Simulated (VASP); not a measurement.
## RbMgF3 (001), MgF2 faces, 3 units: relaxation and electronic structure

Wanted: how RbMgF3 (001), MgF2 faces, 3 units relaxes, and what it costs to take an electron out.

Calculated with VASP 6.6.1; PBE; plane waves and PAW (Mg, F, Rb_pv).

Most raw output is cut from this account.

### Step 1. Starting point

The cell holds 18 atoms: 4 Mg, 11 F and 3 Rb. Cell: a = 4.060 Å, b = 4.060 Å, c = 30.180 Å, α = 90.0°, β = 90.0°, γ = 90.0°. It derives from RbMgF3 (perovskite RbMgF3). Vacuum lies along c.

### Step 2. Surface relaxation

All atoms relax at the fixed cell.

Contents of INCAR:

```
SYSTEM = Rb3Mg4F11
PREC = Normal
ENCUT = 400
EDIFF = 1E-05
NELM = 120
ISMEAR = 0
SIGMA = 0.05
LREAL = Auto
ALGO = Fast
GGA = PE
NBANDS = 71
LORBIT = 11
LWAVE = .FALSE.
LCHARG = .FALSE.
KPAR = 4
LASPH = .TRUE.
IBRION = 2
NSW = 40
ISIF = 2
EDIFFG = -0.03
POTIM = 0.4
MAXMIX = 40
IDIPOL = 3
LDIPOL = .TRUE.
DIPOL = 0.5 0.5 0.5
```

Contents of POSCAR:

```
Rb3Mg4F11
1.0
    4.0600000000      0.0000000000      0.0000000000
    0.0000000000      4.0600000000      0.0000000000
    0.0000000000      0.0000000000     30.1800000000
Mg F Rb
4 11 3
Direct
    0.5000000000      0.5000000000      0.2982107356
    0.5000000000      0.5000000000      0.4327369119
    0.5000000000      0.5000000000      0.5672630881
    0.5000000000      0.5000000000      0.7017892644
    0.0000000000      0.5000000000      0.2982107356
    0.5000000000      0.0000000000      0.2982107356
    0.5000000000      0.5000000000      0.3654738237
    0.0000000000      0.5000000000      0.4327369119
    0.5000000000      0.0000000000      0.4327369119
    0.5000000000      0.5000000000      0.5000000000
    0.0000000000      0.5000000000      0.5672630881
    0.5000000000      0.0000000000      0.5672630881
    0.5000000000      0.5000000000      0.6345261763
    0.0000000000      0.5000000000      0.7017892644
    0.5000000000      0.0000000000      0.7017892644
    0.0000000000      0.0000000000      0.3654738237
    0.0000000000      0.0000000000      0.5000000000
    0.0000000000      0.0000000000      0.6345261763
```

Contents of KPOINTS:

```
Automatic mesh
0
Gamma
6 6 1
0 0 0
```

Potentials, in the order of the species: Mg, F and Rb_pv (PBE family, release 64).

Run with:

```sh
mpirun -np 4 vasp_std
```

Wall time 6.5 min (4 MPI ranks of Intel Xeon Platinum 8488C (Sapphire Rapids), shared host); peak memory 1.5 GiB.

The gap is read on the k-mesh alone, so it is an upper bound where the band edges lie off the mesh. The run keeps the 16 symmetry operations of its start, so it cannot find a distortion of lower symmetry.

Relaxation path (22 of 23):

```tsv
step	energy less that of the first step (eV)	largest force (eV/Å)
1	0.0000	1.0041
2	-0.1021	0.4148
3	-0.1329	0.3341
4	-0.1498	0.1821
5	-0.1572	0.2101
6	-0.1573	0.1683
7	-0.1638	0.1268
8	-0.1668	0.1710
9	-0.1735	0.1438
10	-0.1877	0.0984
11	-0.1863	0.2865
13	-0.1970	0.1821
14	-0.2079	0.1569
15	-0.2224	0.1086
16	-0.2139	0.2500
17	-0.2241	0.1553
18	-0.2246	0.1420
19	-0.2293	0.0820
20	-0.2321	0.0975
21	-0.2347	0.0554
22	-0.2347	0.0491
23	-0.2356	0.0247
```

The atoms that moved most (Å):

```tsv
atom	dx	dy	dz	length
F6	0.000	0.000	-0.273	0.273
F5	0.000	0.000	-0.273	0.273
F14	0.000	0.000	0.273	0.273
F15	0.000	0.000	0.273	0.273
Rb16	0.000	0.000	-0.194	0.194
Rb18	0.000	0.000	0.194	0.194
F7	0.000	0.000	-0.124	0.124
F13	0.000	0.000	0.124	0.124
```

Final coordinates:

```xyz
18
Lattice="4.0600 0.0000 0.0000 0.0000 4.0600 0.0000 0.0000 0.0000 30.1800" Properties=species:S:1:pos:R:3
Mg    2.0300    2.0300    8.8796
Mg    2.0300    2.0300   12.9998
Mg    2.0300    2.0300   17.1802
Mg    2.0300    2.0300   21.3004
F     0.0000    2.0300    8.7272
F     2.0300    0.0000    8.7272
F     2.0300    2.0300   10.9057
F     0.0000    2.0300   12.9877
F     2.0300    0.0000   12.9877
F     2.0300    2.0300   15.0900
F     0.0000    2.0300   17.1923
F     2.0300    0.0000   17.1923
F     2.0300    2.0300   19.2743
F     0.0000    2.0300   21.4528
F     2.0300    0.0000   21.4528
Rb    0.0000    0.0000   10.8365
Rb    0.0000    0.0000   15.0900
Rb    0.0000    0.0000   19.3435
```

This step gave:

| Property | Result |
| --- | --- |
| electronic cycles | 191 |
| electrons | 106 |
| free energy (TOTEN) | -86.9956 eV |
| Fermi energy | -4.748 eV |
| labelled metallic, from the levels on this mesh | no |
| dipole moment | 0, 0, 0 e·Å |
| gap on the k-mesh | 5.963 eV |
| least direct gap on the k-mesh | 6.431 eV |

The run ended after 23 ionic steps, 0.236 eV below its first step, once the forces on the free atoms met EDIFFG = -0.03.

Only the dipole across the slab is computed (IDIPOL = 3); zeros along the plane are no results.

### Step 3. Potential and states of the slab

A static run writes the electrostatic potential without exchange and correlation (LVHAR), which is flat in the vacuum and gives the level to count from. The dipole correction cancels the field that unlike faces would set up across the vacuum.

Contents of INCAR:

```
SYSTEM = Rb3Mg4F11
PREC = Normal
ENCUT = 400
EDIFF = 1E-06
NELM = 120
ISMEAR = 0
SIGMA = 0.05
LREAL = Auto
ALGO = Fast
GGA = PE
NBANDS = 93
LORBIT = 11
LWAVE = .FALSE.
LCHARG = .TRUE.
LASPH = .TRUE.
IDIPOL = 3
LDIPOL = .TRUE.
DIPOL = 0.5 0.5 0.5
LVHAR = .TRUE.
LVACPOTAV = .TRUE.
LELF = .TRUE.
NEDOS = 1500
```

Contents of POSCAR:

```
Rb3Mg4F11
1.0
    4.0600000000      0.0000000000      0.0000000000
    0.0000000000      4.0600000000      0.0000000000
    0.0000000000      0.0000000000     30.1800000000
Mg F Rb
4 11 3
Direct
    0.5000000000      0.5000000000      0.2942207862
    0.5000000000      0.5000000000      0.4307408357
    0.5000000000      0.5000000000      0.5692591643
    0.5000000000      0.5000000000      0.7057792138
    0.0000000000      0.5000000000      0.2891703468
    0.5000000000      0.0000000000      0.2891703468
    0.5000000000      0.5000000000      0.3613547643
    0.0000000000      0.5000000000      0.4303424379
    0.5000000000      0.0000000000      0.4303424379
    0.5000000000      0.5000000000      0.5000000000
    0.0000000000      0.5000000000      0.5696575621
    0.5000000000      0.0000000000      0.5696575621
    0.5000000000      0.5000000000      0.6386452357
    0.0000000000      0.5000000000      0.7108296532
    0.5000000000      0.0000000000      0.7108296532
    0.0000000000      0.0000000000      0.3590622571
    0.0000000000      0.0000000000      0.5000000000
    0.0000000000      0.0000000000      0.6409377429
```

KPOINTS is that of step 2.

Run with:

```sh
mpirun -np 4 vasp_std
```

It took 54 s on 4 MPI ranks; peak memory 0.74 GiB.

Numbers from this step:

| Property | Result |
| --- | --- |
| electronic cycles | 23 |
| Fermi energy | -4.770 eV |
| vacuum levels | 2.501, 2.501 eV |
| ionisation potentials of the upper and lower face | 7.506, 7.506 eV |
| electron affinities of the upper and lower face | 1.541, 1.541 eV |
| gap on the k-mesh | 5.965 eV |
| least direct gap on the k-mesh | 6.433 eV |

The density of states has structure finer than the step of the table below, so its rows give means over 1 eV, whole bins alone (the curve runs from -12.0 to 13.9 eV). Peaks (eV: height): total -6.8: 50.0, -2.2: 27.9, -1.2: 39.1, -0.8: 44.7; Mg s 8.8: 0.512, 9.7: 0.965, 12.9: 0.451, 13.7: 0.986; Mg p -2.3: 0.62, 10.2: 0.381, 10.4: 0.343, 10.7: 0.372; F s 9.7: 0.696, 10.2: 0.471, 10.4: 0.504, 10.7: 0.355; F p -2.2: 19.6, -1.2: 29.5, -0.8: 34.9.

Means over bins of 0.109 eV. The density of states by energy, zero at the valence-band top; means over each step; 7 of 8 lines; values in states/eV/cell:

```tsv
energy (eV)	total	Mg s	Mg p	F s	F p	Rb s	Rb p
-8	9.1e-5	0	0	0	0	0	8.2e-5
-7	18.0	0.00111	0.00382	0.0578	0.325	0.00148	17.0
-6	2.3e-4	0	0	0	0	0	2.3e-4
-5	0	0	0	0	0	0	0
-4	1.87	0.125	0.0148	0.00518	1.15	3.2e-4	1.7e-4
-3	7.66	0.230	0.161	0.0148	5.05	0.00615	0.0761
-2	21.9	0.0438	0.262	0.0199	15.6	0.145	0.498
-1	31.6	0.00967	0.0309	0.0141	24.0	0.0228	0.498
0	2.86	2.4e-4	0.00167	0.00137	2.29	5.4e-4	0.0138
1	0	0	0	0	0	0	0
2	0	0	0	0	0	0	0
3	0	0	0	0	0	0	0
4	0	0	0	0	0	0	0
5	0	0	0	0	0	0	0
6	0.550	0.0475	0.00412	0.0298	0.0170	0.0299	0.00587
7	1.93	0.132	0.0250	0.0808	0.105	0.0905	0.0334
8	3.00	0.176	0.0408	0.106	0.166	0.178	0.0804
9	5.64	0.254	0.0897	0.203	0.314	0.323	0.241
10	12.6	0.329	0.227	0.392	0.784	0.429	0.630
11	10.9	0.0786	0.228	0.185	0.714	0.216	0.539
12	17.2	0.136	0.227	0.0763	1.35	0.489	0.652
13	10.1	0.422	0.0976	0.0377	0.644	1.04	0.513
```

The planar average of the electrostatic potential oscillates, so the rows of the table below give means over windows of 1 Å about each position, cut where the curve ends. Its maxima inside the range that stand out by 2 % of the span (Å: eV): 10.2: 5.03, 11.7: 5.20, 14.4: 5.24, 15.8: 5.24, 18.5: 5.20, 20.0: 5.03. Its minima: 8.8: -4.44, 10.9: 2.22, 13.0: -5.08, 15.1: 2.30, 17.2: -5.08, 19.3: 2.22, 21.4: -4.44.

Zero at the Fermi level. Table of planar average of the electrostatic potential by height; means over each step:

height (Å), planar average of the electrostatic potential (eV) and a bar from the least value:
```
        0       7.27 ##############################
        1       7.27 ##############################
        2       7.27 ##############################
        3       7.27 ##############################
        4       7.27 ##############################
        5       7.27 ##############################
        6       7.27 ##############################
        7       7.17 ##############################
        8       4.14 #####################
        9      -1.62 ####
       10       4.40 #####################
       11       3.13 ##################
       12       4.16 #####################
       13      -2.85 
       14       4.17 #####################
       15       3.21 ##################
       16       4.60 ######################
       17      -2.33 ##
       18       3.10 ##################
       19       3.47 ###################
       20       4.36 #####################
       21      -0.38 #######
       22       2.31 ###############
       23       7.09 #############################
       24       7.26 ##############################
       25       7.27 ##############################
       26       7.27 ##############################
       27       7.27 ##############################
       28       7.27 ##############################
       29       7.27 ##############################
       30       7.27 ##############################
```

Density of states in the PAW spheres, an atom over height of the layer and energy from the Fermi level.

Values in states/eV, 22 rows by 10 columns, each cell a mean:
```
0.0 0.0 0.0 0.0 0.0 0.0 0.0 0.0 0.0 0.0
0.0 0.0 0.0 0.0 0.0 0.0 0.0 0.0 0.0 0.0
0.7 0.0 0.0 0.0 0.0 0.0 0.0 0.0 0.0 0.7
2.4 0.0 0.1 0.5 0.4 0.2 0.4 0.3 0.0 2.4
2.8 0.0 0.2 1.3 1.6 1.7 1.6 0.8 0.0 2.8
1.8 0.1 0.3 3.0 1.7 1.4 1.7 1.7 0.1 1.8
0.8 0.1 0.3 2.0 1.2 1.0 1.2 1.1 0.1 0.8
1.4 0.2 0.2 2.0 1.1 0.7 1.1 1.1 0.2 1.4
0.6 0.1 0.1 0.7 0.7 0.5 0.7 0.4 0.1 0.6
0.3 0.1 0.0 0.7 0.4 0.2 0.4 0.4 0.1 0.3
0.3 0.1 0.0 0.6 0.3 0.2 0.3 0.3 0.1 0.3
0.1 0.0 0.0 0.3 0.3 0.1 0.3 0.2 0.0 0.1
0.0 0.0 0.0 0.1 0.1 0.0 0.1 0.0 0.0 0.0
0.0 0.0 0.0 0.0 0.0 0.0 0.0 0.0 0.0 0.0
0.0 0.0 0.0 0.0 0.0 0.0 0.0 0.0 0.0 0.0
0.0 0.0 0.0 0.0 0.0 0.0 0.0 0.0 0.0 0.0
0.0 0.0 0.0 0.0 0.0 0.0 0.0 0.0 0.0 0.0
0.0 0.0 0.0 0.0 0.0 0.0 0.0 0.0 0.0 0.0
0.0 0.0 0.2 0.0 0.0 0.1 0.0 0.1 0.0 0.0
0.0 0.0 9.3 0.1 0.0 4.5 0.0 4.7 0.0 0.0
0.0 0.0 4.7 0.1 0.0 2.5 0.0 2.4 0.0 0.0
0.0 0.0 0.0 0.0 0.0 0.0 0.0 0.0 0.0 0.0
```
Columns: height of the layer (Å) from 8.7 to 21.5 (not evenly spaced); rows upwards: energy from the Fermi level (eV) from -7.9 to 0.5.

Valence density in the ca plane at fractional y = 0.500, with atoms of Mg and F within 0.2 Å of it. It is the smooth field of the valence electrons, not physical close to the nuclei.

Ten steps, logarithmic in the rise over the least value, from '0' (0 e/Å³) to '9' (11 e/Å³), each cell a mean:
```
00000000368862100001479841000013698620000014
00000000145531000001246521000001455310000012
00000000012211112211122211122211222111222111
00000000001101246531101001356421011012465310
00000000000001369852100012589731000014798520
00000000000001379963100012699741000014898520
00000000000001357742100002477631000013676420
00000000011111124321111111234311111111343211
00000000124421011111234321111101344210111012
00000000257752000001367631000002577520000013
00000001379963100001589851000013799731000014
```
Columns run along c (16.0 Å, from fractional 0.17 to 0.70 of the cell), rows up along a (4.1 Å). Atoms in or near the plane, at fractional coordinates: Mg at (0.29, 0.50), Mg at (0.43, 0.50), Mg at (0.57, 0.50), F at (0.29, 0.00), F at (0.36, 0.50), F at (0.43, 0.00), F at (0.50, 0.50), F at (0.57, 0.00), F at (0.64, 0.50).

ELF in the ca plane at fractional y = 0.500, with atoms of Mg and F within 0.2 Å of it. It is the smooth field of the valence electrons, not physical close to the nuclei.

Ten even steps from '0' (0.00 × 1e-1) to '9' (8.05 × 1e-1), each cell a mean:
```
99898200001799996100003898996500000000000000
79995001100489973001001599985431000000000000
26741035631146630146520157753300000000000000
01210389984101101599972012332200000000000000
00002799897300004898996100221200000000000000
10003898798400015997897200005400000000000000
00001599996100002799984000322200000000000000
14420158862025410368741035542230000000000000
58973012310268851013300379874300000000000000
99997100001699995000002799996420000000000000
98799300002897897100003897896610000000000000
```
Columns run along c (16.0 Å, from fractional 0.41 to 0.94 of the cell), rows up along a (4.1 Å). Atoms in or near the plane, at fractional coordinates: Mg at (0.43, 0.50), Mg at (0.57, 0.50), Mg at (0.71, 0.50), F at (0.43, 0.00), F at (0.50, 0.50), F at (0.57, 0.00), F at (0.64, 0.50), F at (0.71, 0.00).

Electrostatic potential energy in the ca plane at fractional y = 0.500, with atoms of Mg and F within 0.2 Å of it. With pseudopotentials it is smooth inside the atoms' cores, unlike the true potential.

Values in eV, 6 rows by 16 columns, each cell a mean:
```
  3   3   3 -15 -14   1   1  -8 -22   1   1  -3 -26   1   1   1
  2   2   1  -5  -7   0   0  -4  -8   0   0  -3  -9   0   0  -2
  2   2  -1 -17 -21 -18 -30 -14 -22 -13 -36 -11 -24  -9 -41 -10
  2   2   0 -14 -19 -12 -20 -12 -19  -8 -24  -9 -21  -6 -27  -8
  2   2   2  -3  -4   1   1  -2  -5   1   2  -1  -6   0   1  -1
  3   3   3 -22 -21   1   1 -12 -31   1   1  -5 -38   1   1   1
```
Columns run along c (16.0 Å, from fractional 0.17 to 0.70 of the cell; values clipped at the 3rd and 97th percentile), rows up along a (4.1 Å). Atoms in or near the plane, at fractional coordinates: Mg at (0.29, 0.50), Mg at (0.43, 0.50), Mg at (0.57, 0.50), F at (0.29, 0.00), F at (0.36, 0.50), F at (0.43, 0.00), F at (0.50, 0.50), F at (0.57, 0.00), F at (0.64, 0.50).

The map of layer states is cut here 0.5 eV above the Fermi level, so it leaves out the states above that.

The vacuum level lies 7.51 eV above the highest filled level at the upper face; both faces agree, as the slab has next to no dipole.

The program found no field-free point at its default tolerance, and its printed vacuum level lies off the flat part of the planar average, by -0.01 eV at the upper face; the levels here are read from the flat part.

### Step 4. The slab in a field, field -0.1

A field across the slab, with the atoms held, gives the electronic response: the dipole changes linearly with the field, and the energy has a linear term from the slab's own dipole and a quadratic one from its polarisability.

Contents of INCAR:

```
SYSTEM = Rb3Mg4F11
PREC = Normal
ENCUT = 400
EDIFF = 1E-06
NELM = 120
ISMEAR = 0
SIGMA = 0.05
LREAL = Auto
ALGO = Fast
GGA = PE
NBANDS = 71
LORBIT = 11
LWAVE = .FALSE.
LCHARG = .FALSE.
KPAR = 4
LASPH = .TRUE.
IDIPOL = 3
LDIPOL = .TRUE.
DIPOL = 0.5 0.5 0.5
EFIELD = -0.1
LVHAR = .TRUE.
```

POSCAR is that of step 3.

KPOINTS is that of step 3.

Run with:

```sh
mpirun -np 4 vasp_std
```

Run time: 46 s. Hardware: 4 MPI ranks; peak memory 1.3 GiB; 3 min of CPU time.

This step gave:

- electronic cycles: 24
- free energy (TOTEN): -86.9994 eV
- Fermi energy: -4.458 eV
- dipole moment: 0, 0, -0.07514 e·Å
- gap on the k-mesh: 5.349 eV
- least direct gap on the k-mesh: 5.818 eV

The planar average of the electrostatic potential oscillates, so the rows of the table below give means over windows of 1 Å about each position, cut where the curve ends. Its maxima inside the range that stand out by 2 % of the span (Å: eV): 6.7: 6.51, 10.2: 4.50, 11.7: 4.72, 14.4: 4.90, 15.8: 4.95, 18.6: 5.05, 20.0: 4.93, 29.8: 8.02. Its minima: 0.4: 5.90, 8.8: -5.04, 10.9: 1.71, 13.0: -5.49, 15.1: 1.99, 17.2: -5.29, 19.3: 2.10, 21.4: -4.47.

Zero at the Fermi level. Planar average of the electrostatic potential against height; means over each step:

```tsv
height (Å)	planar average of the electrostatic potential (eV)
0	6.21
1	5.96
2	6.06
3	6.16
4	6.26
5	6.36
6	6.46
7	6.46
8	3.51
9	-2.20
10	3.86
11	2.63
12	3.71
13	-3.26
14	3.81
15	2.89
16	4.33
17	-2.55
18	2.92
19	3.34
20	4.27
21	-0.427
22	2.31
23	7.17
24	7.43
25	7.54
26	7.64
27	7.74
28	7.84
29	7.94
30	7.89
```

Force by atom:

```tsv
atom	x (eV/Å)	y (eV/Å)	z (eV/Å)	size
Mg1	0.000	0.000	0.103	0.103
Mg2	0.000	0.000	0.087	0.087
Mg3	0.000	0.000	0.104	0.104
Mg4	0.000	0.000	0.083	0.083
F5	0.000	0.000	-0.028	0.028
F6	0.000	0.000	-0.028	0.028
F7	0.000	0.000	-0.073	0.073
F8	0.000	0.000	-0.048	0.048
F9	0.000	0.000	-0.048	0.048
F10	0.000	0.000	-0.057	0.057
F11	0.000	0.000	-0.047	0.047
F12	0.000	0.000	-0.047	0.047
F13	0.000	0.000	-0.041	0.041
F14	0.000	0.000	-0.066	0.066
F15	0.000	0.000	-0.066	0.066
Rb16	0.000	0.000	0.033	0.033
Rb17	0.000	0.000	0.056	0.056
Rb18	0.000	0.000	0.081	0.081
```

VASP counts the dipole in electrons times Å, so a positive number points the physical dipole along −c. A positive EFIELD is likewise a physical field along −c.

Energy at zero smearing: -86.99939 eV.

### Step 5. The slab in a field, field 0.1

INCAR, as its differences from that of step 4:

```diff
@@ -19,3 +19,3 @@
 DIPOL = 0.5 0.5 0.5
-EFIELD = -0.1
+EFIELD = 0.1
 LVHAR = .TRUE.
```

POSCAR is that of step 4.

KPOINTS is that of step 4.

Run with:

```sh
mpirun -np 4 vasp_std
```

The job ended after 46 s (4 MPI ranks; peak memory 1.3 GiB; 3 min of CPU time).

This step gave:

| Quantity | Value |
| --- | --- |
| Fermi energy | -4.422 eV |
| dipole moment | 0, 0, 0.07514 e·Å |

Energy at zero smearing: -86.99939 eV.

### Step 6. Derived quantities

This step: slab, PBE; plane waves and PAW (VASP 6.6.1).

Derived from the runs above.

Numbers from this step:

| Property | Result |
| --- | --- |
| polarisability per area of the slab or monolayer | 0.6564 Å |
| ionisation potential at the upper face | 7.506 eV |

VASP counts both for electrons: a positive EFIELD is a field along -c, and a positive dipole, in electrons times A, points along -c. Field, by row:

```tsv
EFIELD (eV/Å)	dipole along z (e Å)	energy change (eV)
-0.1	-0.07514	-0.003756
0	0	0
0.1	0.07514	-0.003756
```

The polarisability is the slope of the dipole against the field, as a volume for each unit of area.

### Step 7. Slab, other settings: LMAXMIX = 4

This step: PBE; plane waves and PAW (Mg, F, Rb_pv) (VASP 6.6.1).

The run is repeated with some settings moved, to see what they change.

INCAR, as its differences from that of step 5:

```diff
@@ -19,3 +19,4 @@
 DIPOL = 0.5 0.5 0.5
-EFIELD = 0.1
 LVHAR = .TRUE.
+LVACPOTAV = .TRUE.
+LMAXMIX = 4
```

POSCAR is that of step 5.

KPOINTS is that of step 5.

Run with:

```sh
mpirun -np 4 vasp_std
```

Wall time 46 s (4 MPI ranks); peak memory 1.3 GiB.

LMAXMIX acts on the way to self-consistency or on speed; a fully converged result doesn't depend on them, though slow mixing can meet EDIFF with the stress still off.

This step gave:

- free energy (TOTEN): -86.9956 eV
- Fermi energy: -4.790 eV
- dipole moment: 0, 0, 0 e·Å
- vacuum levels: 2.491, 2.491 eV
- gap on the k-mesh: 5.965 eV
- least direct gap on the k-mesh: 6.433 eV

Settings moved on purpose: LMAXMIX = 4.

Against the run that it repeats, NBANDS also differs.

The two runs compared:

```tsv
quantity	this run	the run it repeats	difference
energy at zero smearing (eV)	-86.996	-86.996	-1.2e-7
free energy (TOTEN) (eV)	-86.996	-86.996	-1.2e-7
Fermi energy (eV)	-4.7898	-4.7697	-0.0201
gap on the k-mesh (eV)	5.9654	5.9653	1.0e-4
electronic cycles	24	23	1
```

The energy stays within 0.1 meV an atom.

### Step 8. All levels side by side

Times are for 4 MPI ranks of Intel Xeon Platinum 8488C (Sapphire Rapids), shared host. Results by setting:

```tsv
no.	run	electronic cycles	bands	VBM (eV)	CBM (eV)	gap on the k-mesh (eV)	time	memory (GiB)
1	work function of the clean slab	23	96	-5.005	0.9601	5.965	54 s	0.74
2	field series	24	71	-4.718	0.6313	5.349	46 s	1.3
3	field series	24	71	-4.718	0.6313	5.349	46 s	1.3
4	slab, other settings	24	71	-5.005	0.9602	5.965	46 s	1.3
```

### Step 9. Outcome

```json
{"ionisation potential of the slab": "7.51 eV", "polarisability per area of the slab or monolayer": "0.656 Å"}
```

In words: The ionisation potential is 7.51 eV at both faces. The slab's composition differs from the bulk's (RbMgF3). The atom that ends on top (F) moved outwards by 0.27 Å, counted from the mean of all atoms. Semilocal band edges put the ionisation potential too low and the gap too small. The cell in the plane was kept as given and was not relaxed here. The slab has a gap, so the level below the vacuum is counted from the highest filled level.

[Lines on the potential files, build, host, timing and source positions are cut from VASP's logs without a mark.]

[Logs are printed without paths, hosts, clocks, repeated set-up lines and the standing remarks that a program may print on its own settings, such as how far it seeks lower states.]

[Hosts, paths, dates, database ids (printed as entryN), source tags and the programs' standing remarks are cut or masked in the printed files.]

[In band tables of VASP the shares of atoms and orbitals are scaled to a sum of 1 inside the atoms' spheres.]

[Runs that stopped without an error message from VASP are left out.]
